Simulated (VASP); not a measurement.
All values below come from HSE06 screened hybrid, VASP's PBE PAW potentials (set 64) (plane waves; VASP).

The input files of a VASP run:

KPOINTS:
```
Regular mesh
0
gamma
 1 1 1
0 0 0
```

### POSCAR
```
Cd32Te31
1
   13.2498873591     0.0000000000     0.0000000000
    0.0000000000    13.2498873591     0.0000000000
    0.0000000000     0.0000000000    13.2498873591
Cd Te
32 31
Direct
  0.5025905207   0.0000529960   0.9989377159
  0.7521754394   0.2538010526   0.0037757913
  0.7524129258   0.0032308514   0.2511858209
  0.9982257889   0.0025499146   0.0006621804
  0.2571827065   0.2548699967   0.0064260210
  0.5014771518   0.4965812560   0.0069865153
  0.7482483633   0.7443838295   0.0048834118
  0.2502101985   0.0001919017   0.2494983669
  0.5336705515   0.2481992356   0.2834349997
  0.7242127124   0.4830192170   0.2941851021
  0.5018657487   0.0028494559   0.5031561931
  0.6939632747   0.2761349852   0.4349902876
  0.7471358392   0.0080536404   0.7436138831
  0.9958085476   0.4952650075   0.0029517856
  0.2507124697   0.7489546351   0.0001347352
  0.9943283128   0.2518050381   0.2496043935
  0.2537397951   0.4928201946   0.2472056864
  0.5057206723   0.7486716939   0.2484956718
  0.9943506756   0.0060702526   0.4968756902
  0.2485355103   0.2507719667   0.4982836038
  0.5128093234   0.5039432051   0.4929832707
  0.7515932925   0.7518724687   0.4970657113
  0.2503866761   0.0018682375   0.7496071246
  0.5050735506   0.2475615737   0.7471571251
  0.7561332392   0.4917360727   0.7466012549
  0.0015679739   0.7484331338   0.2496646669
  0.9965062835   0.4957058673   0.5043297969
  0.2519564754   0.7479725454   0.4993058805
  0.9917041718   0.2561226367   0.7409476498
  0.2536227819   0.4964201456   0.7481214730
  0.5012329601   0.7490470700   0.7511668627
  0.9993949944   0.7495593218   0.7502474974
  0.6268633205   0.1252029376   0.1256568577
  0.8649706788   0.3822640675   0.1365247578
  0.8661341946   0.1345088794   0.3774537704
  0.1252200320   0.1283619548   0.1259482963
  0.3917443472   0.3651101217   0.1406213798
  0.6306182630   0.6163618451   0.1348916345
  0.8748286879   0.8738511594   0.1258289393
  0.3754598977   0.1237632971   0.3766896879
  0.8772946607   0.6249009709   0.3775726571
  0.6308095787   0.1367885642   0.6119104869
  0.8587636877   0.3656760710   0.6069458715
  0.8738956767   0.1288078050   0.8736948212
  0.1267237380   0.6214551370   0.1250873638
  0.3774551081   0.8745644520   0.1250211512
  0.1232731361   0.3754440802   0.3739749673
  0.3782187959   0.6228879096   0.3715884397
  0.6250306342   0.8774672711   0.3744303463
  0.1229305129   0.1265136940   0.6238698602
  0.3832608626   0.3754731748   0.6178842678
  0.6308614996   0.6242654582   0.6252627448
  0.8744123884   0.8781576921   0.6247534288
  0.3772305951   0.1266023051   0.8752023919
  0.6252766144   0.3753004670   0.8754462598
  0.8742655532   0.6226263389   0.8752216023
  0.1242136374   0.8764027509   0.3763341654
  0.1259419150   0.6225984501   0.6247782746
  0.3764161480   0.8735924674   0.6251284575
  0.1251961186   0.3726043433   0.8744905079
  0.3778667018   0.6216400262   0.8770519738
  0.6289670631   0.8755376980   0.8735115068
  0.1251690247   0.8753702107   0.8758449608
```

**INCAR**
```
! general
SYSTEM    =  Cd32Te31
PREC      =  Normal
ENCUT     =  400   ! plane-wave cut-off (eV)
LREAL     =  Auto   ! projection in real space or not
LASPH     =  .TRUE.   ! aspherical one-centre terms
ISYM      =  0
NELECT    =  572.0

! electronic loop
EDIFF     =  1E-5   ! SCF stop (eV)
NELM      =  50
NELMIN    =  4
ALGO      =  Normal
LMAXMIX   =  4   ! l cut-off of mixed one-centre charges

! smearing
ISMEAR    =  0   ! Gaussian
SIGMA     =  0.05   ! width (eV)

! functional
GGA       =  PE
LHFCALC   =  .TRUE.
AEXX      =  0.25
HFSCREEN  =  0.2
PRECFOCK  =  Fast

! spin
ISPIN     =  2
MAGMOM    =  63*0.0317
NUPDOWN   =  2

! ions
ISIF      =  0

! output
LWAVE     =  .FALSE.
LCHARG    =  .FALSE.
LORBIT    =  10
```

POTCAR, in this order: Cd Te (PBE.64 set). Program: vasp_gam. Read from the step before: WAVECAR.

The resulting files:

OSZICAR:
```
       N       E                     dE             d eps       ncg     rms          rms(c)
DAV:   1    -0.179134076902E+03   -0.17913E+03   -0.38364E+01  1384   0.110E+01    0.513E+01
DAV:   2    -0.179414909274E+03   -0.28083E+00   -0.18928E+00  1464   0.335E+00    0.338E+01
DAV:   3    -0.179380061430E+03    0.34848E-01   -0.15179E-01  1552   0.972E-01    0.213E+01
DAV:   4    -0.179369119364E+03    0.10942E-01   -0.16892E-02  1472   0.278E-01    0.129E+01
DAV:   5    -0.179366455842E+03    0.26635E-02   -0.44042E-03  1456   0.112E-01    0.780E+00
DAV:   6    -0.179365843465E+03    0.61238E-03   -0.92511E-04  1464   0.531E-02    0.470E+00
DAV:   7    -0.179365660631E+03    0.18283E-03   -0.14863E-04  1440   0.246E-02    0.281E+00
DAV:   8    -0.179365618734E+03    0.41897E-04   -0.46301E-05  1144   0.137E-02    0.167E+00
DAV:   9    -0.179365621357E+03   -0.26228E-05   -0.17919E-05   912   0.822E-03
   1 F= -.17936562E+03 E0= -.17936562E+03  d E =-.219878E-12  mag=     2.0000
```

### OUTCAR
```
------------------------ aborting loop because EDIFF is reached ----------------------------------------
  volume of cell :     2326.14
      direct lattice vectors                 reciprocal lattice vectors
    13.249887359  0.000000000  0.000000000     0.075472340  0.000000000  0.000000000
     0.000000000 13.249887359  0.000000000     0.000000000  0.075472340  0.000000000
     0.000000000  0.000000000 13.249887359     0.000000000  0.000000000  0.075472340
  FREE ENERGIE OF THE ION-ELECTRON SYSTEM (eV)
  ---------------------------------------------------
  free  energy   TOTEN  =      -179.3656213569 eV

  energy  without entropy=     -179.3656213569  energy(sigma->0) =     -179.36562136

  exchange ACFDT corr.  =         0.00000000  see jH, gK, PRB 81, 115126

 total charge

# of ion       s       p       d       tot
------------------------------------------
    1        0.435   0.275   9.573  10.283
    2        0.435   0.278   9.573  10.285
    3        0.438   0.284   9.572  10.294
    4        0.434   0.268   9.573  10.276
    5        0.432   0.258   9.574  10.264
    6        0.434   0.273   9.573  10.280
    7        0.434   0.265   9.574  10.273
    8        0.434   0.273   9.573  10.280
    9        0.482   0.220   9.562  10.264
   10        0.491   0.184   9.564  10.240
   11        0.437   0.282   9.572  10.291
   12        0.493   0.182   9.559  10.234
   13        0.433   0.266   9.574  10.273
   14        0.433   0.264   9.574  10.271
   15        0.436   0.273   9.573  10.282
   16        0.436   0.281   9.572  10.289
   17        0.437   0.275   9.573  10.284
   18        0.438   0.282   9.572  10.292
   19        0.434   0.269   9.574  10.277
   20        0.436   0.277   9.573  10.285
   21        0.450   0.228   9.572  10.250
   22        0.437   0.281   9.572  10.291
   23        0.435   0.268   9.573  10.276
   24        0.436   0.277   9.573  10.285
   25        0.437   0.277   9.572  10.286
   26        0.434   0.273   9.573  10.281
   27        0.436   0.279   9.572  10.288
   28        0.434   0.268   9.573  10.275
   29        0.432   0.261   9.574  10.267
   30        0.433   0.265   9.573  10.271
   31        0.434   0.271   9.573  10.278
   32        0.435   0.267   9.573  10.275
   33        1.317   2.201   0.016   3.534
   34        1.318   2.183   0.015   3.515
   35        1.318   2.190   0.016   3.524
   36        1.315   2.200   0.015   3.530
   37        1.319   2.178   0.015   3.512
   38        1.318   2.189   0.016   3.523
   39        1.314   2.204   0.016   3.533
   40        1.317   2.199   0.016   3.532
   41        1.316   2.199   0.016   3.531
   42        1.320   2.182   0.016   3.518
   43        1.323   2.169   0.015   3.507
   44        1.314   2.201   0.015   3.531
   45        1.315   2.201   0.015   3.531
   46        1.314   2.203   0.015   3.533
   47        1.316   2.207   0.016   3.538
   48        1.317   2.195   0.016   3.527
   49        1.315   2.208   0.016   3.539
   50        1.315   2.203   0.016   3.533
   51        1.317   2.186   0.015   3.517
   52        1.317   2.198   0.016   3.531
   53        1.315   2.204   0.015   3.534
   54        1.315   2.201   0.015   3.531
   55        1.316   2.205   0.016   3.536
   56        1.315   2.201   0.015   3.532
   57        1.316   2.194   0.015   3.525
   58        1.315   2.201   0.015   3.531
   59        1.314   2.203   0.016   3.533
   60        1.316   2.183   0.014   3.513
   61        1.314   2.200   0.015   3.529
   62        1.316   2.192   0.015   3.523
   63        1.316   2.200   0.015   3.531
--------------------------------------------------
tot         54.895  76.523 306.780 438.198

 magnetization (x)

# of ion       s       p       d       tot
------------------------------------------
    1        0.008   0.002   0.000   0.010
    2        0.012   0.001  -0.000   0.013
    3        0.013   0.000  -0.000   0.013
    4        0.013   0.001  -0.000   0.013
    5        0.007   0.000  -0.000   0.007
    6        0.013   0.001  -0.000   0.013
    7        0.009   0.002   0.000   0.011
    8        0.007   0.002   0.000   0.010
    9        0.060   0.024   0.001   0.085
   10        0.095   0.022  -0.002   0.116
   11        0.012   0.000  -0.000   0.012
   12        0.015   0.028   0.005   0.048
   13        0.006   0.002   0.000   0.008
   14        0.007   0.001   0.000   0.008
   15        0.013   0.001  -0.000   0.014
   16        0.012   0.001  -0.000   0.013
   17        0.015   0.001  -0.000   0.015
   18        0.013   0.000  -0.000   0.014
   19        0.006   0.001   0.000   0.008
   20        0.014   0.001  -0.000   0.015
   21        0.018   0.010   0.000   0.029
   22        0.013   0.000  -0.000   0.014
...
```
(Selected blocks of OUTCAR.)

OUTCAR:
```
 val. band max:        2.6278671899   @ k =   0.0000   0.0000   0.0000

 cond. band min:       2.7659432446   @ k =   0.0000   0.0000   0.0000


 Fermi energy:         2.9069068285

 spin component 1

 k-point     1 :       0.0000    0.0000    0.0000
  band No.  band energies     occupation
      1     -10.5785      1.00000
      2     -10.3963      1.00000
      3     -10.3893      1.00000
      4     -10.3657      1.00000
      5     -10.3592      1.00000
      6     -10.3576      1.00000
      7     -10.3422      1.00000
      8     -10.3106      1.00000
      9     -10.2994      1.00000
     10     -10.2943      1.00000
     11     -10.2882      1.00000
     12     -10.2837      1.00000
     13     -10.2759      1.00000
     14     -10.2684      1.00000
     15     -10.2641      1.00000
     16     -10.2577      1.00000
     17     -10.2492      1.00000
     18     -10.2420      1.00000
     19     -10.2390      1.00000
     20     -10.2221      1.00000
     21     -10.2044      1.00000
     22     -10.1947      1.00000
     23     -10.1878      1.00000
     24     -10.1800      1.00000
     25     -10.1730      1.00000
     26     -10.1623      1.00000
     27     -10.1470      1.00000
     28     -10.1233      1.00000
     29     -10.0931      1.00000
     30     -10.0635      1.00000
     31      -9.9958      1.00000
     32      -8.3954      1.00000
     33      -8.3835      1.00000
     34      -8.3755      1.00000
     35      -8.3617      1.00000
     36      -8.3419      1.00000
     37      -8.3254      1.00000
     38      -8.2934      1.00000
     39      -8.2888      1.00000
     40      -8.2803      1.00000
     41      -8.2741      1.00000
     42      -8.2638      1.00000
     43      -8.2600      1.00000
     44      -8.2565      1.00000
     45      -8.2535      1.00000
     46      -8.2516      1.00000
     47      -8.2496      1.00000
     48      -8.2492      1.00000
     49      -8.2471      1.00000
...
```

This is a single-point run at fixed positions, and its electronic loop converged. The spin moment is held at 2 μB (NUPDOWN), so this triplet need not be the ground state. The printed band edges are the highest filled and lowest empty levels of the defect cell over both spins, not the band edges of bulk CdTe. The cell is charged, with a uniform compensating background. The supercell is sampled at Γ alone, which is coarse: total energies, pressure and levels can be off, energies of defects by several tenths of an eV. Unless said otherwise, spin-orbit coupling is left out, though it shifts the bands of the heavy elements here.

The cell is a supercell with a defect, built from CdTe (zinc blende): vac_Te, charge -2. The cell's shape comes from a PBE relaxation.
